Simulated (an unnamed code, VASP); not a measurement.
# Cross-check of Sn2TeO between VASP and the unnamed code

Aim: how closely do two programs agree when they are given the same cell, functional and k mesh? The cell is generated by rule, not measured, and may not be a known phase. The cell is taken from a series of runs on this material, whose earlier steps may have relaxed, scaled, displaced or heated it; both programs get it as it stands.

Method: plane waves, with VASP 6.6.1 beside it; PBEsol, in the unnamed code.

## Step 1: The starting structure

The structure is tetragonal, space group P-42_1m (No. 113). The conventional cell has a = 6.583 Å, b = 6.583 Å, c = 4.497 Å, α = 90.00°, β = 90.00°, γ = 90.00°. Nearest to Sn lie 1 O at 2.40 Å and 2 Te at 2.77 Å. Nearest to O lie 2 Sn at 2.40 Å. Nearest to Te lie 4 Sn at 2.77 Å. Farther neighbours and most contacts between anions are not listed.

## Step 2: unnamed code: single point, PBEsol, pair 1

The unnamed code runs on its default PAW (the set named soft_2) files.

With cell and atoms fixed, the geometry can't cause a difference; cores, projectors, grids and the points listed under the comparison can.

File input.yaml:

```yaml
crystal:
  lattice:
    - [0.0, 0.0, -4.4974265172]
    - [-4.6545958854, -4.6545958854, 0.0]
    - [-4.6545958854, 4.6545958854, 0.0]
  atoms:
    - { symbol: Sn, position: [0.6671245385, 0.2611677968, 0.2611677968] }
    - { symbol: Sn, position: [0.6671245385, 0.7388322032, 0.7388322032] }
    - { symbol: Sn, position: [0.3328754615, 0.2388322032, 0.7611677968] }
    - { symbol: Sn, position: [0.3328754615, 0.7611677968, 0.2388322032] }
    - { symbol: O, position: [-0.1334096283, 0.5, 0.5] }
    - { symbol: O, position: [0.1334096283, 1.0, 1.0] }
    - { symbol: Te, position: [0.0, 0.0, 0.5] }
    - { symbol: Te, position: [0.0, 0.5, 0.0] }
kpoints:
  mp_grid: { grid: [8, 6, 6] }
hamiltonian:
  xc: pbesol
scf:
  occupations: { method: methfessel_paxton, width: 0.2 }
output:
  forces: true
  stress: true
  eigenvalues: true
```

Launch:

```sh
$ dft run input.yaml --threads 4 --pin off --max-ram 14336MiB --backend cpu --events-out ev --progress --plain --runs-dir out
```

Numbers of over 12 decimals in the logs are rounded to 6 here.

The log of the run:

```text
Engine: dft, aarch64-unknown-linux-gnu
Pseudopotentials: kind: paw
Pseudopotential: Sn, paw, valence charge 14, recommended cutoff 420 eV (normal), Sn.paw
Pseudopotential: O, paw, valence charge 6, recommended cutoff 420 eV (normal), O.paw
Pseudopotential: Te, paw, valence charge 16, recommended cutoff 420 eV (normal), Te.paw
Functional definition: PBEsol
  exchange = pbesol_x
  correlation = pbesol_c
Crystal: 8 atoms, lattice volume = 194.876 Å³
Basis set: ecut = 420 eV, 3819 PW (Γ), exchange–correlation on 64×90×90 points (8 copies of the dense FFT grid, shifted against one another)
Bands: 60, of which v1, the nominal top of the filled ones, is band 50 counted from 1 (49 counted from 0)
Symmetry: 8 space group operations
Space group: P-421m (ITA 113), of the structure as read, at distance tolerance 5.8e-5 Å
k-points: 50 of 288 (time reversal used)
Non-local potential: Sn, projectors of the file, l = 0: 2, l = 1: 2, l = 2: 2, l = 3: 2
Non-local potential: O, projectors of the file, l = 0: 2, l = 1: 2, l = 2: 1
Non-local potential: Te, projectors of the file, l = 0: 2, l = 1: 2, l = 2: 2, l = 3: 2
PAW form: soft (Blöchl's): semilocal exchange-correlation on the pseudo side does not see the compensation charge
PAW frozen core: Sn, regenerated for the run's functional, and the local potential with it (the file was generated under x = pbe(κ = 0.804, μ = 0.219515), c = pbe(β = 0.066725))
PAW frozen core: O, regenerated for the run's functional, and the local potential with it (the file was generated under x = pbe(κ = 0.804, μ = 0.219515), c = pbe(β = 0.066725))
PAW frozen core: Te, regenerated for the run's functional, and the local potential with it (the file was generated under x = pbe(κ = 0.804, μ = 0.219515), c = pbe(β = 0.066725))
PAW one-centre angular grid: Sn, 590 points (default); XC on 64 Gauss nodes
PAW one-centre angular grid: O, 110 points (default); XC on 64 Gauss nodes
PAW one-centre angular grid: Te, 590 points (default); XC on 64 Gauss nodes
Initial density: superposition of atomic densities (neutral atoms: chi_scale 0, normalization atom), corrected by the library's trained network
Initial wavefunctions: pseudopotential atomic-orbital guess
Functional: x = pbesol(κ = 0.804, μ = 0.123457), c = pbesol(β = 0.046)
SCF iter   1: F=—  HF=-38719.731690 eV  |F-HF|=—  |Δ(HF+E_count)|=         —  Δρ=8.16e-3  dr2=1.18e-1  ethr=1.77e-3  ⟨swp⟩=8.0  Hψ=12111  notcnv=0
preconditioner: auto → Kerker (q_TF=auto, 2.441 Å⁻¹)  [metal: Δε(μ)=0.073 eV  Ē_g=16.375 eV  σ=0.200 eV  W_gap=0.29  n_scr=46 (ndim 8)  ℏωp=23.8 eV  f_vac=0.006  D(μ)=0.65/eV (n_scr^D=0)]
SCF iter   2: F=—  HF=-38719.708639 eV  |F-HF|=—  |Δ(HF+E_count)|=   2.31e-2  S|Δr|=    0.00e0  Δρ=3.48e-3  dr2=2.36e-2  ethr=1.18e-4  ⟨swp⟩=1.6  Hψ=3575  notcnv=0
SCF iter   3: F=—  HF=-38719.704407 eV  |F-HF|=—  |Δ(HF+E_count)|=   4.23e-3  S|Δr|=    0.00e0  Δρ=5.85e-4  dr2=1.22e-3  ethr=2.36e-5  ⟨swp⟩=2.4  Hψ=4319  notcnv=0
SCF iter   4: F=—  HF=-38719.704178 eV  |F-HF|=—  |Δ(HF+E_count)|=   2.28e-4  S|Δr|=    0.00e0  Δρ=2.67e-4  dr2=3.98e-4  ethr=1.22e-6  ⟨swp⟩=2.1  Hψ=4656  notcnv=0
SCF iter   5: F=—  HF=-38719.704083 eV  |F-HF|=—  |Δ(HF+E_count)|=   9.58e-5  S|Δr|=    0.00e0  Δρ=9.39e-5  dr2=5.24e-5  ethr=3.98e-7  ⟨swp⟩=2.0  Hψ=3617  notcnv=0
SCF iter   6: F=—  HF=-38719.704073 eV  |F-HF|=—  |Δ(HF+E_count)|=   9.51e-6  S|Δr|=    0.00e0  Δρ=3.41e-5  dr2=5.61e-6  ethr=5.24e-8  ⟨swp⟩=2.0  Hψ=3738  notcnv=0
SCF iter   7: F=—  HF=-38719.704073 eV  |F-HF|=—  |Δ(HF+E_count)|=   4.69e-7  S|Δr|=    0.00e0  Δρ=1.18e-5  dr2=5.07e-7  ethr=5.61e-9  ⟨swp⟩=2.6  Hψ=4907  notcnv=0
SCF iter   8: F=-38719.704073 eV  HF=-38719.704073 eV  |F-HF|=1.27e-8  |Δ(HF+E_count)|=   5.78e-8  S|Δr|=    0.00e0  Δρ=4.36e-6  dr2=7.10e-8  ethr=1.00e-10  ⟨swp⟩=11.0  Hψ=14341  notcnv=0
SCF 1 converged in 8 iterations: F = -38719.704073 eV  dr2 = 7.10e-8
  greatest PAW one-centre occupation: 0.998 electrons in one spin orbital (limit 2), on the Te atom at site 7 (counted from 0), in its partial waves of l = 2
SCF converged after 8 iterations
Stability not checked: this state was not tested for a lower state beside it, because cold or Methfessel-Paxton smearing, or corrected tetrahedra, fill the levels in a way that the test cannot read (fill_not_monotonic; see scf.lower_state_search)
Free energy (F): -38719.704073 eV
Harris-Foulkes:  -38719.704073 eV  (|F-HF|=1.27e-8)
Internal energy: -38719.712875 eV  (E = F + TS)
E sigma→0 (E₀):  -38719.706273 eV
Entropy (-TS):   0.008802 eV (1.100 meV/atom)
Fermi energy:    9.042296 eV
--- Per-component energies (eV) ---
  E_band       = -912.116039
  E_kinetic    = 1451.348435
  E_local      = -6843.349038  (includes V_loc(G=0)·N_el)
  E_nonlocal   = -641.460900
  E_hartree    = 4069.945246
  E_xc         = -1911.193041
  E_vxc        = -784.144461  (∫ρ·V_xc dr)
  E_paw        = -25724.099053  (= ΣΔE_a)
  E_vpaw       = -2234.413691  (= ΣTr[D̂ρ^β])
  E_aug_tail   = 0.004229  (compensation charges beyond the density's cutoff)
  E_ewald      = -9122.868318
  E_core_change = 1.959565  (= ΣΔE_core)
  E_smearing   = 0.008802  (= −TS)
  E_closure    = -0.000000  (closes the sum)
  Σ components = -38719.704073   (vs F -38719.704073, Δ=0.00e0)
--- Forces (eV/Å), atoms counted from 1 ---
  atom   1  Sn    -1.48060163     0.00000000     0.55705530
  atom   2  Sn     1.48060163     0.00000000     0.55705530
  atom   3  Sn    -0.00000000     1.48060163    -0.55705530
  atom   4  Sn    -0.00000000    -1.48060163    -0.55705530
  atom   5  O      0.00000000     0.00000000     0.70403343
  atom   6  O      0.00000000     0.00000000    -0.70403343
  atom   7  Te     0.00000000    -0.00000000    -0.00000000
  atom   8  Te     0.00000000     0.00000000     0.00000000
  max |Σ_I F_I| component: 2.20e-16 eV/Å
--- Stress (GPa, compression-positive) ---
        0.445746       0.000000       0.000000
        0.000000       0.445746       0.000000
        0.000000       0.000000       3.594487
  P = ⅓ Tr σ = 1.4953 GPa (14.953 kbar)
--- Band table (eV; the first three rows and the last of 50) ---
  k-point 0: bands = [... 46 lower, 8.0408, 8.0408, 8.6238, 8.6820, 8.6820, 9.3205, 10.5122, 11.5318, ... 6 higher]
  k-point 1: bands = [... 46 lower, 7.9860, 8.0904, 8.1347, 8.6889, 9.0736, 9.9873, 10.7173, 11.3827, ... 6 higher]
  k-point 2: bands = [... 46 lower, 7.9568, 8.1216, 8.2998, 8.7076, 9.7895, 10.9038, 10.9155, 11.2227, ... 6 higher]
  k-point 49: bands = [... 46 lower, 8.0008, 8.0008, 8.2729, 8.2729, 10.2660, 10.2660, 10.6615, 10.6615, ... 6 higher]
```

The job ended after 15 s (4 threads of Arm Neoverse V1, shared host; peak memory 0.73 GiB).

The column dr2 measures how far the density is from self-consistency, as an energy; F and HF (Harris–Foulkes) agree once it is small.

The run ends at a pressure of 1.50 GPa, with forces up to 1.6 eV/Å.

## Step 3: VASP: single point, PBEsol, pair 1

The same cell, functional, mesh and smearing now go to VASP, with its own data sets.

Lines of VASP's logs that name or quote its potential files are left out.

File INCAR:

```
SYSTEM = Sn2TeO
PREC = Accurate
ENCUT = 600
EDIFF = 1E-06
NELM = 120
ISMEAR = 1
SIGMA = 0.2
LREAL = .FALSE.
ALGO = Normal
GGA = PS
NBANDS = 49
LORBIT = 11
LWAVE = .FALSE.
LCHARG = .FALSE.
ISIF = 2
LASPH = .TRUE.
GGA_COMPAT = .FALSE.
KPAR = 2
```

File POSCAR:

```
Sn2TeO
1.0
    0.0000000000      0.0000000000     -4.4974265172
   -4.6545958854     -4.6545958854      0.0000000000
   -4.6545958854      4.6545958854      0.0000000000
Sn O Te
4 2 2
Direct
    0.6671245385      0.2611677968      0.2611677968
    0.6671245385      0.7388322032      0.7388322032
    0.3328754615      0.2388322032      0.7611677968
    0.3328754615      0.7611677968      0.2388322032
    0.8665903717      0.5000000000      0.5000000000
    0.1334096283      0.0000000000      0.0000000000
    0.0000000000      0.0000000000      0.5000000000
    0.0000000000      0.5000000000      0.0000000000
```

File KPOINTS:

```
Automatic mesh
0
Gamma
8 6 6
0 0 0
```

PAW data sets: Sn_d, O and Te (PBE family, release 64).

Launch:

```sh
$ mpirun -np 2 vasp_std
```

The log of the run:

```text
[banner, memory and clock lines left out]
running    2 mpi-ranks, on    1 nodes
 distrk:  each k-point on    1 cores,    2 groups
 distr:  one band on    1 cores,    1 groups

 POSCAR found type information on POSCAR SnO Te
 POSCAR found :  3 types and       8 ions
|                                                                             |
|               ----> ADVICE to this user running VASP <----                  |
|                                                                             |
|     You enforced a specific xc type in the INCAR file but a different       |
|     [... a line on the potential file left out ...]
|     I HOPE YOU KNOW WHAT YOU ARE DOING!                                     |
|                                                                             |

 LDA part: xc-table for (Slater+PW92), standard interpolation
 POSCAR, INCAR and KPOINTS ok, starting setup
 FFT: planning ... GRIDC
 FFT: planning ... GRID_SOFT
 FFT: planning ... GRID
 WAVECAR not read
 entering main loop
       N       E                     dE             d eps       ncg     rms          rms(c)
DAV:   1     0.944406369464E+03    0.94441E+03   -0.39890E+04  5334   0.238E+03
DAV:   2     0.139081274319E+03   -0.80533E+03   -0.77878E+03  4900   0.679E+02
DAV:   3    -0.266585405023E+02   -0.16574E+03   -0.15603E+03  5686   0.227E+02
DAV:   4    -0.403555419672E+02   -0.13697E+02   -0.13372E+02  5763   0.654E+01
DAV:   5    -0.408837181999E+02   -0.52818E+00   -0.52688E+00  5917   0.136E+01    0.155E+01
DAV:   6    -0.366490014364E+02    0.42347E+01   -0.29492E+01  8055   0.391E+01    0.130E+01
DAV:   7    -0.356088658809E+02    0.10401E+01   -0.57413E+00  5767   0.115E+01    0.613E+00
DAV:   8    -0.355168317439E+02    0.92034E-01   -0.15378E+00  5590   0.520E+00    0.237E+00
DAV:   9    -0.355047410174E+02    0.12091E-01   -0.10546E-01  7119   0.196E+00    0.745E-01
DAV:  10    -0.355088256145E+02   -0.40846E-02   -0.58204E-02  6972   0.173E+00    0.592E-01
DAV:  11    -0.355028108699E+02    0.60147E-02   -0.23501E-02  7014   0.898E-01    0.234E-01
DAV:  12    -0.355029147111E+02   -0.10384E-03   -0.43174E-03  5678   0.260E-01    0.258E-01
DAV:  13    -0.355026894118E+02    0.22530E-03   -0.67428E-04  6663   0.108E-01    0.102E-01
DAV:  14    -0.355026001790E+02    0.89233E-04   -0.42223E-04  5469   0.761E-02    0.218E-02
DAV:  15    -0.355026015372E+02   -0.13582E-05   -0.46563E-05  5260   0.319E-02    0.112E-02
DAV:  16    -0.355026015621E+02   -0.24889E-07   -0.20929E-06  4088   0.107E-02
   1 F= -.35502602E+02 E0= -.35505696E+02  d E =0.928459E-02
```

OUTCAR, selected parts (step 3):

```text
ion  position               nearest neighbor table
   1  0.667  0.261  0.261-   5 2.40   7 2.77   8 2.77   4 3.62   3 3.62   3 3.62   4 3.62
   2  0.667  0.739  0.739-   5 2.40   7 2.77   8 2.77   4 3.62   3 3.62   4 3.62   3 3.62
   3  0.333  0.239  0.761-   6 2.40   7 2.77   8 2.77   2 3.62   1 3.62   1 3.62   2 3.62
   4  0.333  0.761  0.239-   6 2.40   7 2.77   8 2.77   2 3.62   1 3.62   2 3.62   1 3.62
   5  0.867  0.500  0.500-   1 2.40   2 2.40
   6  0.133  0.000  0.000-   3 2.40   4 2.40
   7  0.000  0.000  0.500-   1 2.77   2 2.77   3 2.77   4 2.77
   8  0.000  0.500  0.000-   1 2.77   2 2.77   3 2.77   4 2.77

  LATTYP: Found a simple tetragonal cell.
 ALAT       =     6.5825926285
 C/A-ratio  =     0.6832302667

 Subroutine GETGRP returns: Found  8 space group operations
 (whereof  4 operations were pure point group operations)

The static configuration has the point symmetry C_2v.
 The point group associated with its full space group is D_2d.

 Found     50 irreducible k-points:

   k-points           NKPTS =     50   k-points in BZ     NKDIM =     50   number of bands    NBANDS=     49

   dimension x,y,z NGX =    36 NGY =   54 NGZ =   54
   dimension x,y,z NGXF=    72 NGYF=  108 NGZF=  108

   ENCUT  =  600.0 eV  44.10 Ry    6.64 a.u.   8.98 13.15 13.15*2*pi/ulx,y,z

   NELECT =      80.0000    total number of electrons

 k-points in reciprocal lattice and weights: Automatic mesh
   0.00000000  0.00000000  0.00000000       0.003
   0.12500000  0.00000000  0.00000000       0.007
   0.25000000  0.00000000  0.00000000       0.007
   0.37500000  0.00000000  0.00000000       0.007
   0.50000000  0.00000000  0.00000000       0.003
   0.00000000  0.16666667  0.00000000       0.014
   0.12500000  0.16666667  0.00000000       0.028
   0.25000000  0.16666667  0.00000000       0.028
   0.37500000  0.16666667  0.00000000       0.028
[...]
0.37500000  0.50000000  0.50000000       0.007
   0.50000000  0.50000000  0.50000000       0.003

 average (electrostatic) potential at core
       1-100.4360       2-100.4360       3-100.4360       4-100.4360       5 -67.7873
       6 -67.7873       7 -88.1915       8 -88.1915

 E-fermi :   6.2757

 k-point     1 :       0.0000    0.0000    0.0000
  band No.  band energies     occupation
    ...
     37       5.2817      2.00000
     38       5.2817      2.00000
     39       5.8582      2.01193
     40       5.9294      2.03437
     41       5.9294      2.03437
     42       6.5692     -0.05814
     43       7.7327     -0.00000
     44       8.7621     -0.00000
     45       8.7621     -0.00000
     46       9.8910     -0.00000
    ...

 k-point     2 :       0.1250    0.0000    0.0000
  band No.  band energies     occupation
    ...
     37       4.9166      2.00000
     38       4.9679      2.00000
     39       5.8780      2.01658
     40       5.8780      2.01658
     41       6.1012      2.01275
     42       7.3768     -0.00000
     43       7.6479     -0.00000
     44       8.8550     -0.00000
     45       8.8550     -0.00000
     46       9.5299     -0.00000
    ...

 k-point     3 :       0.2500    0.0000    0.0000
  band No.  band energies     occupation
    ...
     36       4.5757      2.00000
     37       4.6586      2.00000
     38       5.4919      2.00000
     39       5.8662      2.01368
     40       5.8662      2.01368
     41       6.7013     -0.01036
     42       7.2007     -0.00000
     43       8.0909     -0.00000
     44       8.0909     -0.00000
     45       8.9980     -0.00000
    ...

  Total        0.5780456      0.5780456      4.3797704      0.0000000      0.0000000      0.0000000
  in kB        4.7524185      4.7524185     36.0084053      0.0000000      0.0000000      0.0000000
  external PRESSURE =      15.1710807 kB  Pullay stress =       0.0000000 kB

  energy-cutoff  :      600.00
  volume of cell :      194.88
      direct lattice vectors                 reciprocal lattice vectors
     0.000000000  0.000000000 -4.497426517     0.000000000  0.000000000 -0.222349381
    -4.654595885 -4.654595885  0.000000000    -0.107420711 -0.107420711  0.000000000
    -4.654595885  4.654595885  0.000000000    -0.107420711  0.107420711  0.000000000

 POSITION                                       TOTAL-FORCE (eV/Angst)
 -----------------------------------------------------------------------------------
     -2.43126      0.00000     -3.00034        -1.466888      0.000000      0.578586
     -6.87793      0.00000     -3.00034         1.466888      0.000000      0.578586
     -4.65460      2.43126     -1.49708        -0.000000      1.466888     -0.578586
     -4.65460     -2.43126     -1.49708        -0.000000     -1.466888     -0.578586
     -4.65460      0.00000     -3.89743        -0.000000      0.000000      0.693610
      0.00000      0.00000     -0.60000        -0.000000      0.000000     -0.693610
     -2.32730      2.32730      0.00000        -0.000000     -0.000000      0.000000
     -2.32730     -2.32730      0.00000        -0.000000      0.000000      0.000000
 -----------------------------------------------------------------------------------
    total drift:                               -0.000000     -0.000000     -0.000000

  FREE ENERGIE OF THE ION-ELECTRON SYSTEM (eV)
  ---------------------------------------------------
  free  energy   TOTEN  =       -35.5026015621 eV

  energy  without entropy=      -35.5118861542  energy(sigma->0) =      -35.50569643

 total charge
# of ion       s       p       d       tot
------------------------------------------
    1        1.317   0.818  10.003  12.137
    2        1.317   0.818  10.003  12.137
    3        1.317   0.818  10.003  12.137
    4        1.317   0.818  10.003  12.137
    5        1.575   3.227   0.000   4.802
    6        1.575   3.227   0.000   4.802
    7        1.395   2.039   0.051   3.485
    8        1.395   2.039   0.051   3.485
--------------------------------------------------
tot         11.205  13.802  40.113  65.120

[... 3 further parts left out ...]
```

The run ends at a pressure of 1.52 GPa, with forces up to 1.6 eV/Å.

## Step 4: Differences

Known differences besides the potentials themselves: the data sets hold 100 valence electrons in the unnamed code (on its default PAW (the set named soft_2) files) and 80 in VASP; the cutoff is 420 eV in the unnamed code and 600 eV in VASP; the unnamed code makes its cores anew for this functional, VASP keeps those of its PBE data sets. Total energies have different zeros and are not compared.

Both answers:

```csv
quantity,unnamed code,VASP,difference
pressure (GPa),1.50,1.52,-0.02
```

Forces (eV/Å; atoms numbered as in POSCAR):

```csv
atom,"unnamed code x, y, z","VASP x, y, z"
Sn1,"-1.481, 0.000, 0.557","-1.467, 0.000, 0.579"
Sn2,"1.481, 0.000, 0.557","1.467, 0.000, 0.579"
Sn3,"0.000, 1.481, -0.557","0.000, 1.467, -0.579"
Sn4,"0.000, -1.481, -0.557","0.000, -1.467, -0.579"
O5,"0.000, 0.000, 0.704","0.000, 0.000, 0.694"
O6,"0.000, 0.000, -0.704","0.000, 0.000, -0.694"
Te7,"0.000, 0.000, 0.000","0.000, 0.000, 0.000"
Te8,"0.000, 0.000, 0.000","0.000, 0.000, 0.000"
```

The forces differ by 11 meV/Å r.m.s., which is 1.6 % of the r.m.s. force of 0.674 eV/Å (both taken over all components).

[end of part 1 of 2]

[Lines on the potential files, build, host, timing and source positions are cut from VASP's logs without a mark.]

[Logs are printed without paths, hosts, clocks, repeated set-up lines and the standing remarks that a program may print on its own settings, such as how far it seeks lower states.]

[Hosts, paths, dates, database ids (printed as entryN), source tags and the programs' standing remarks are cut or masked in the printed files.]

[VASP runs that did not converge can be left out without a line of their own.]
